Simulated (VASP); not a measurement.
# B14As11 in VASP: further runs, part 2 of 2

VASP 6.6.1. Earlier steps stand in the parts before.

### Step 3. Single point, PBE

The input, INCAR:

```
PREC     = Accurate       # precision mode
ENCUT    = 520            # plane-wave cutoff, eV
EDIFF    = 1E-6           # SCF threshold, eV
ISMEAR   = -1             # smearing method
SIGMA    = 0.05           # smearing width, eV
LREAL    = Auto         
LASPH    = True           # aspherical terms in the spheres
NELM     = 80             # most SCF steps
ALGO     = Normal         # electronic algorithm
ISIF     = 2              # what is computed and relaxed
LWAVE    = False          # write WAVECAR
LCHARG   = True           # write CHGCAR
GGA      = PE             # functional
LELF     = True           # ELF
LVHAR    = True         
NBANDS   = 66             # bands
ISYM     = 0
```

The input, KPOINTS:

```
Automatic mesh
0
Gamma
  1 1 1
  0.25 0.25 0.25
```

The input, POSCAR:

```
B14As11
1.0
    7.1768880000     -0.1572900000      0.0453350000
   -0.1572900000      7.2646500000      0.0165920000
    0.0453350000      0.0165920000      7.6326130000
B As
14 11
Direct
    0.6990203985      0.7890525986      0.0756363449
    0.7718106767      0.2060284041      0.9016306132
    0.8375994292      0.1946760607      0.1408250837
    1.0174634454      0.0541122491      0.1839003843
    0.8019325093      0.9725354609      0.2221087433
    0.3867475196      0.0649134387      0.0253800052
    0.2978019605      0.8331295576      0.0378875311
    0.5202148953      0.8904299395      0.9841333557
    0.7284545694      0.4348533556      0.8678995549
    0.5507804171      0.4954479545      0.9935070594
    0.4658907433      0.6905398259      0.0457334083
    0.7019981510      0.8311917773      0.3602304715
    0.6417237657      0.0822708654      0.0703163405
    0.8131197216      0.5981612535      0.0175054763
    0.8858926239      0.8368066859      0.5872324146
    0.0863471300      0.6338715416      0.9225316751
    0.9407552243      0.4716227541      0.2192712636
    0.3575039087      0.9544364287      0.5903560879
    0.7052517571      0.1192382346      0.6464565950
    1.0271852533      0.0538358338      0.9223407911
    0.4429295361      0.3084046967      0.1860659958
    0.2903607787      0.2687538654      0.8607810104
    0.4761121849      0.6592944171      0.4233063357
    0.7241111824      0.5116189048      0.6144630468
    0.1704528894      0.1586964170      0.3928766501
```

Potentials or basis: VASP PAW PBE potentials, release 64 (B, As).

On the command line:

```console
$ cat potpaw_PBE.64/B/POTCAR potpaw_PBE.64/As/POTCAR > POTCAR
$ mpirun -np 1 vasp_std > vasp.out
```

OUTCAR:

```text
PREC = Accurate
   ENCUT = 520
   EDIFF = 1E-6
   ISMEAR = -1
   LREAL = Auto
   LASPH = True
   NELM = 80
   ISIF = 2
   GGA = PE
   ISYM = 0

 ion  position               nearest neighbor table
   1  0.699  0.789  0.076-   8 1.67  14 1.70  11 1.81   5 1.88
   2  0.772  0.206  0.902-   9 1.72  13 1.80   3 1.89  19 2.10  20 2.19
   3  0.838  0.195  0.141-  13 1.69   4 1.71   5 1.73   2 1.89  17 2.20  20 2.40
   4  0.017  0.054  0.184-   5 1.65   3 1.71  20 2.00  25 2.08
   5  0.802  0.973  0.222-  12 1.61   4 1.65   3 1.73  13 1.85   1 1.88
   6  0.387  0.065  0.025-   8 1.65   7 1.78  13 1.87  22 2.08  21 2.18
   7  0.298  0.833  0.038-  11 1.63   8 1.68   6 1.78  16 2.24
   8  0.520  0.890  0.984-  11 1.56   6 1.65   1 1.67   7 1.68  13 1.75
   9  0.728  0.435  0.868-  10 1.66   2 1.72  14 1.75  24 2.01
  10  0.551  0.495  0.994-  11 1.62   9 1.66  14 2.01  21 2.11
  11  0.466  0.691  0.046-   8 1.56  10 1.62   7 1.63   1 1.81
  12  0.702  0.831  0.360-   5 1.61  23 2.05  15 2.19
  13  0.642  0.082  0.070-   3 1.69   8 1.75   2 1.80   5 1.85   6 1.87  21 2.39
  14  0.813  0.598  0.018-   1 1.70   9 1.75  10 2.01  17 2.04  16 2.09
[... 186 lines left out ...]
 k-point     1 :       0.2500    0.2500    0.2500
  band No.  band energies     occupation
      1     -10.7262      2.00000
      2      -9.7696      2.00000
      3      -9.3099      2.00000
      4      -9.1308      2.00000
      5      -8.5003      2.00000
      6      -8.1840      2.00000
[... 52 lines left out ...]
     59       6.4735      0.00000
     60       6.5523      0.00000
 [bands above 60 left out]

------------------------ aborting loop because EDIFF is reached ----------------------------------------

  FORCE on cell =-STRESS in cart. coord.  units (eV):
  Direction    XX          YY          ZZ          XY          YZ          ZX
  --------------------------------------------------------------------------------------
  -------------------------------------------------------------------------------------
  Total        4.4150925     -1.0606775     -0.0382971     -8.2481447     -5.4128149     -3.8817408
  in kB       17.7848879     -4.2726241     -0.1542685    -33.2251991    -21.8039160    -15.6364390
  external PRESSURE =       4.4526651 kB  Pullay stress =       0.0000000 kB

 VOLUME and BASIS-vectors are now :
 -----------------------------------------------------------------------------
  energy-cutoff  :      520.00
  volume of cell :      397.74
      direct lattice vectors                 reciprocal lattice vectors
     7.176888000 -0.157290000  0.045335000     0.139407623  0.003020279 -0.000834597
    -0.157290000  7.264650000  0.016592000     0.003020279  0.137718999 -0.000317317
     0.045335000  0.016592000  7.632613000    -0.000834597 -0.000317317  0.131022377

 POSITION                                       TOTAL-FORCE (eV/Angst)
 -----------------------------------------------------------------------------------
      4.89611      5.62350      0.62208         0.548331      0.091337      0.405203
      5.54767      1.39029      6.92021        -0.077809      0.463759      0.221847
      5.98712      1.28484      1.11607        -0.213366      1.089335     -0.974964
      0.12516      0.39341      1.40533         0.511269     -0.303161      0.896160
      5.61248      6.94268      1.74776        -1.227481     -0.206342     -0.847592
      2.76658      0.41116      0.21233         0.375324     -0.474272      0.059338
[... 17 lines left out ...]
      5.14425      3.61303      4.73128         0.246873      0.207388     -0.409726
      1.21617      1.13258      3.00904         0.363231     -0.138377      0.008323
 -----------------------------------------------------------------------------------
    total drift:                               -0.007386      0.007575     -0.001536

  FREE ENERGIE OF THE ION-ELECTRON SYSTEM (eV)
  ---------------------------------------------------
  free  energy   TOTEN  =      -132.8310680561 eV

  energy  without entropy=     -132.7607282715  energy(sigma->0) =     -132.79589816
```

stdout:

```text
POSCAR found type information on POSCAR B As
 POSCAR found :  2 types and      25 ions
 scaLAPACK will be used
 LDA part: xc-table for (Slater+PW92), standard interpolation
 POSCAR, INCAR and KPOINTS ok, starting setup
 FFT: planning ... GRIDC
 FFT: planning ... GRID_SOFT
 FFT: planning ... GRID
 WAVECAR not read
 entering main loop
```

Run time: 1.8 min. Hardware: 1 thread of Intel Xeon 8259CL, shared host; peak memory 0.39 GiB.

What came out:

| Quantity | Value |
| --- | --- |
| Free energy | -132.8311 eV |
| Pressure | 0.4 GPa |
| Largest force | 1.670 eV/Å |
| Band gap on the k mesh | zero (an odd number of electrons rules out a gap without spin polarisation) |

Forces in eV/Å, atoms in the order of the input:
```
B    0.548  0.091  0.405
B   -0.078  0.464  0.222
B   -0.213  1.089 -0.975
B    0.511 -0.303  0.896
B   -1.227 -0.206 -0.848
B    0.375 -0.474  0.059
B   -0.234  0.333 -0.359
B    0.563  1.555  0.229
B    0.099 -0.714 -0.073
B   -0.214  0.253  0.182
B    0.097 -1.322 -0.085
B    0.480 -0.388  0.908
B   -0.504 -0.559 -0.078
B   -0.682  0.920  0.313
As  -0.195 -0.254 -0.680
As   0.335  0.273  0.289
As  -0.005 -0.729  0.464
As   0.130 -0.055 -0.235
As  -0.530 -0.291 -0.390
As  -0.292  0.009 -0.448
As  -0.192 -0.158  0.159
As   0.416  0.236  0.297
As   0.203  0.159  0.147
As   0.247  0.207 -0.410
As   0.363 -0.138  0.008
```

Levels at points of the mesh, in eV from the Fermi level:
```
           k point  band 46  band 47  band 48  band 49  band 50  band 51  band 52  band 53
(0.25, 0.25, 0.25)    -0.67    -0.54    -0.33     0.00     0.53     0.95     1.12     1.43
```

Caveat: the k points lie up to 0.88 Å⁻¹ apart, too coarse for converged energies and pressures of a metal; the atoms stand as in a frame of molecular dynamics.
